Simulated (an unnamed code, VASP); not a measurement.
# HfGe in two plane-wave programs, part 2 of 2

Wanted: the spread between two codes on one cell, functional and k mesh. The cell is invented: As first built, before any earlier steps moved the atoms: it takes the Zr structure with all of its atoms replaced by other elements, volume scaled by an estimate. It may not be a known or stable phase. The cell comes out of the VASP series on this material, whose earlier steps may have relaxed, scaled or displaced it; both programs get it as it stands.

VASP 6.6.1 and the unnamed code.

So far. Step 3 (VASP: band structure, PBE, spin-orbit coupling): The run ends at a pressure of -0.33 GPa.

## 5. The unnamed code: band structure, r2SCAN, spin-orbit coupling

Level of this step: the unnamed code beside VASP: Kohn-Sham DFT, plane waves, r2SCAN, spin-orbit coupling (unnamed code).

The same path points are solved in both programs, so levels can be compared one by one.

The cell comes out of the VASP series on this material, whose earlier steps may have relaxed, scaled or displaced it; both programs get it as it stands.

Input file input.yaml:

```yaml
crystal:
  lattice:
    - [1.9688546995, -2.4867352789, 0.0]
    - [1.9688546995, 2.4867352789, 0.0]
    - [0.0, 0.0, 3.8519081422]
  atoms:
    - { symbol: Hf, position: [0.5, 0.5, 0.5] }
    - { symbol: Ge, position: [0.0, 0.0, 0.0] }
hamiltonian:
  xc: r2scan
  pseudopotentials: { kind: paw_fr }
magnetization:
  noncollinear: true
  spin_orbit: true
kpoints:
  mp_grid: { grid: [5, 5, 4] }
  band_path:
    path:
      - [0.0, 0.0, 0.0]
      - [0.16269, 0.16269, 0.0]
      - [0.35249, 0.35249, 0.0]
      - [0.32537, 0.42537, 0.0]
      - [0.13557, 0.4689, 0.0]
      - [0.0, 0.5, 0.0]
      - [0.0, 0.5, 0.23333]
      - [0.0, 0.5, 0.46667]
      - [0.10846, 0.47512, 0.5]
      - [0.29826, 0.43159, 0.5]
      - [0.3796, 0.3796, 0.5]
      - [0.1898, 0.1898, 0.5]
      - [0.0, 0.0, 0.5]
      - [0.0, 0.0, 0.33333]
      - [0.0, 0.0, 0.1]
      - [-0.06667, 0.06667, 0.0]
      - [-0.3, 0.3, 0.0]
      - [-0.5, 0.5, 0.0]
      - [-0.46269, 0.53731, 0.0]
      - [-0.41915, 0.58085, 0.0]
      - [-0.40671, 0.59329, 0.1]
      - [-0.40671, 0.59329, 0.33333]
      - [-0.40671, 0.59329, 0.5]
      - [-0.45025, 0.54975, 0.5]
      - [-0.49378, 0.50622, 0.5]
      - [-0.5, 0.5, 0.36667]
      - [-0.5, 0.5, 0.13333]
      - [-0.03333, 0.03333, 0.5]
      - [-0.26667, 0.26667, 0.5]
      - [-0.5, 0.5, 0.5]
    npoints: 1
scf:
  occupations: { method: gaussian, width: 0.02 }
  n_extra_bands: 14
output:
  forces: true
  stress: true
  eigenvalues: true
  write_density: true
  write_potential: true
  elf: true
  volumetric_format: npy
```

On the command line:

```console
> dft run input.yaml --threads 2 --pin off --max-ram 4608MiB --backend cpu --events-out ev --progress --plain --runs-dir out
```

Numbers of over 12 decimals in the logs are rounded to 6 here.

Log:

```text
[...]
Crystal: 2 atoms, lattice volume = 37.718 Å³
Basis set: ecut = 500 eV, 937 PW (Γ), exchange–correlation on 96×96×120 points (64 copies of the dense FFT grid, shifted against one another)
Bands: 54, of which v1, the nominal top of the filled ones, is band 40 counted from 1 (39 counted from 0)
Symmetry: 8 space group operations + 8 with time reversal
[...]
k-point 1: bands = [... 36 lower, 16.6347, 16.6347, 17.9635, 17.9635, 18.4906, 18.4906, 20.4746, 20.4746, ... 10 higher]
  k-point 2: bands = [... 36 lower, 16.8215, 16.8215, 17.1374, 17.1374, 19.6186, 19.6186, 20.0699, 20.0699, ... 10 higher]
  k-point 26: bands = [... 36 lower, 14.0747, 14.0747, 14.2007, 14.2007, 18.7544, 18.7544, 21.0642, 21.0642, ... 10 higher]
[key lines of the parts left out:]
SCF converged after 10 iterations
Magnetization: |M| = 0.0000 μB,  M = (+0.0000, +0.0000, +0.0000) μB
Free energy (F): -20008.627418 eV
Fermi energy:    17.199154 eV
P = ⅓ Tr σ = -1.7904 GPa (-17.904 kbar)
```

Run time: 23 s. Hardware: 2 threads of AMD EPYC 7R43, shared host; peak memory 0.69 GiB.

## 6. VASP: band structure, r2SCAN, spin-orbit coupling

The same cell, functional, mesh and smearing now go to VASP, with its own data sets and cutoff.

Input file INCAR:

```
SYSTEM = HfGe
PREC = Accurate
ENCUT = 410
EDIFF = 1E-06
NELM = 100
ISMEAR = 0
SIGMA = 0.02
LREAL = .FALSE.
ALGO = Normal
METAGGA = R2SCAN
LASPH = .TRUE.
LNONCOLLINEAR = .TRUE.
MAGMOM = 0 0 0 0 0 0
NBANDS = 36
GGA_COMPAT = .FALSE.
LSORBIT = .TRUE.
LMAXMIX = 4
LORBIT = 11
LWAVE = .FALSE.
LCHARG = .FALSE.
KPAR = 4
```

Input file POSCAR:

```
HfGe
1.0
    1.9688546995     -2.4867352789      0.0000000000
    1.9688546995      2.4867352789      0.0000000000
    0.0000000000      0.0000000000      3.8519081422
Hf Ge
1 1
Direct
    0.5000000000      0.5000000000      0.5000000000
    0.0000000000      0.0000000000      0.0000000000
```

Input file KPOINTS:

```
Automatic mesh
0
Gamma
5 5 4
0 0 0
```

Input file KPOINTS_OPT:

```
Line mode
16
Line-mode
Reciprocal
  0.00000000   0.00000000   0.00000000 GAMMA
  0.40671416   0.40671416   0.00000000 X

  0.40671416   0.40671416   0.00000000 X
  0.00000000   0.50000000   0.00000000 S

  0.00000000   0.50000000   0.00000000 S
  0.00000000   0.50000000   0.50000000 R

  0.00000000   0.50000000   0.50000000 R
  0.40671416   0.40671416   0.50000000 A

  0.40671416   0.40671416   0.50000000 A
  0.00000000   0.00000000   0.50000000 Z

  0.00000000   0.00000000   0.50000000 Z
  0.00000000   0.00000000   0.00000000 GAMMA

  0.00000000   0.00000000   0.00000000 GAMMA
 -0.50000000   0.50000000   0.00000000 Y

 -0.50000000   0.50000000   0.00000000 Y
 -0.40671416   0.59328584   0.00000000 X1

 -0.40671416   0.59328584   0.00000000 X1
 -0.40671416   0.59328584   0.50000000 A1

 -0.40671416   0.59328584   0.50000000 A1
 -0.50000000   0.50000000   0.50000000 T

 -0.50000000   0.50000000   0.50000000 T
 -0.50000000   0.50000000   0.00000000 Y

  0.00000000   0.00000000   0.50000000 Z
 -0.50000000   0.50000000   0.50000000 T
```

Potentials, in the order of the species: Hf_pv and Ge_d (PBE family, release 64).

On the command line:

```console
> mpirun -np 4 vasp_ncl
```

Log:

```text
[banner, memory and clock lines left out]
running    4 mpi-ranks, on    1 nodes
[...]
|                                                                             |
|               ----> ADVICE to this user running VASP <----                  |
|                                                                             |
|     You enforced a specific xc type in the INCAR file but a different       |
|     [... a line on the potential file left out ...]
|     I HOPE YOU KNOW WHAT YOU ARE DOING!                                     |
|                                                                             |

 LDA part: xc-table for (None), standard interpolation
 POSCAR, INCAR and KPOINTS ok, starting setup
[...]
entering main loop
       N       E                     dE             d eps       ncg     rms          rms(c)
DAV:   1     0.139752160495E+03    0.13975E+03   -0.10299E+04  2492   0.272E+03
DAV:   2    -0.351787364838E+02   -0.17493E+03   -0.16462E+03  1964   0.655E+02
[...]
DAV:  14    -0.606178481147E+02    0.34693E-06   -0.26966E-06  2156   0.214E-02
   1 F= -.60617848E+02 E0= -.60617660E+02  d E =-.376957E-03  mag=     0.0000    -0.0000     0.0000
 Start KPOINTS_OPT (optional k-point list driver)
k-point batch [1-27\192]
       N       E                     dE             ncg
DAV:   1    -0.313721691868E+04   -0.17684E+05     2540
DAV:   2    -0.788506788831E+04   -0.47479E+04     1952
DAV:   3    -0.865535910135E+04   -0.77029E+03     2304
DAV:   4    -0.868945596611E+04   -0.34097E+02     2312
[...]
DAV:   8    -0.869036451858E+04   -0.33539E-04     2272
DAV:   9    -0.869036452024E+04   -0.16604E-05     1620
DAV:  10    -0.869036452042E+04   -0.18517E-06     1288
[...]
k-point batch [190-192\192]
       N       E                     dE             ncg
DAV:   1     0.174592929978E+05   -0.32163E+04      292
DAV:   2     0.169517102690E+05   -0.50758E+03      216
DAV:   3     0.168728368596E+05   -0.78873E+02      232
DAV:   4     0.168696060543E+05   -0.32308E+01      288
DAV:   5     0.168695237351E+05   -0.82319E-01      264
DAV:   6     0.168695205062E+05   -0.32289E-02      284
DAV:   7     0.168695204080E+05   -0.98193E-04      272
DAV:   8     0.168695204016E+05   -0.64176E-05      248
DAV:   9     0.168695204015E+05   -0.15187E-06      208
```

Hardware: 4 MPI ranks of Intel Xeon 6975P-C (Granite Rapids), shared host.

OUTCAR, selected parts (step 6):

```text
  Total       -0.7841974      0.2165871     -1.1433816      0.0000000      0.0000000      0.0000000
  in kB      -33.3109360      9.2001317    -48.5682702      0.0000000      0.0000000      0.0000000
  external PRESSURE =     -24.2263582 kB  Pullay stress =       0.0000000 kB

 POSITION                                       TOTAL-FORCE (eV/Angst)
 -----------------------------------------------------------------------------------
      1.96885      0.00000      1.92595        -0.000000     -0.000000      0.000000
      0.00000      0.00000      0.00000         0.000000      0.000000      0.000000
 -----------------------------------------------------------------------------------
    total drift:                                0.000000     -0.000000     -0.000000

  FREE ENERGIE OF THE ION-ELECTRON SYSTEM (eV)
  ---------------------------------------------------
  free  energy   TOTEN  =       -60.6178481147 eV

  energy  without entropy=      -60.6174711573  energy(sigma->0) =      -60.61765964

 magnetization (z)
# of ion       s       p       d       tot
------------------------------------------
    1       -0.000   0.000   0.000   0.000
    2        0.000   0.000   0.000   0.000
--------------------------------------------------
tot          0.000   0.000   0.000   0.000

[... 4 parts as in an earlier step ...]

[... 1 further part left out ...]
[key lines of the parts left out:]
E-fermi :   6.1299
```

At this level the cell is under a tension of 2.4 GPa, so at these settings it is away from equilibrium.

## 7. Differences

What differs besides the data sets and the points named for the pairs above, as far as they apply: VASP keeps PBE cores, the unnamed code makes them for the functional; the cutoff is 500 eV in the unnamed code and 410 eV in VASP. Total energies have different zeros and are not compared.

Compared:

| quantity | unnamed code | VASP | difference |
| --- | --- | --- | --- |
| pressure (GPa) | -1.79 | -2.42 | +0.63 |

Levels from 3 eV below to 2 eV above the Fermi level differ by 14 meV r.m.s. and 56 meV at most; each VASP level is matched to the nearest of the unnamed code, which flatters the figure a little.

## 8. Outcome

```json
{"r.m.s. difference of levels near the Fermi level (band structure, PBE, spin-orbit coupling)": "21 meV", "r.m.s. difference of levels near the Fermi level (band structure, r2SCAN, spin-orbit coupling)": "14 meV", "difference in pressure (band structure, r2SCAN, spin-orbit coupling)": "0.63 GPa"}
```

What this shows: The difference in pressure is 0.63 GPa (band structure, r2SCAN, spin-orbit coupling), within the 1 GPa picked in this series as the mark of a large difference. How closely two codes agree says nothing of how well the functional describes the real material.

[Lines on the potential files, build, host, timing and source positions are cut from VASP's logs without a mark.]

[Logs are printed without paths, hosts, clocks, repeated set-up lines and the standing remarks that a program may print on its own settings, such as how far it seeks lower states.]

[Hosts, paths, dates, database ids (printed as entryN), source tags and the programs' standing remarks are cut or masked in the printed files.]
